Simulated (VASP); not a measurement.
Energy against volume of Mg2Ge (antifluorite). Method: RPBE GGA, VASP's PBE PAW potentials (set 64) (plane waves; VASP 6.6.1). Settings: 520 eV cut-off, 6×6×6 Γ-centred mesh, Gaussian smearing of 0.050 eV, potentials Mg Ge_d.

```
V (Å³/atom)  E (eV/atom)
-----------  -----------
21.224          -2.52878
21.902          -2.53942
22.579          -2.54292
23.257          -2.54030
```

Task: Fit these four points and predict the energy of the run at 23.934 Å³/atom.

Result: A cubic in V^(−2/3), the third-order Birch-Murnaghan form, passes through the four points with V0 = 22.61 Å³/atom and B0 = 48 GPa, and gives -2.5324 eV/atom there. The run gave -2.5325 eV/atom, -0.0 meV/atom from the fit; all five points give B0 = 48 GPa.

The compound is Mg2Ge in the antifluorite structure. It was relaxed first.
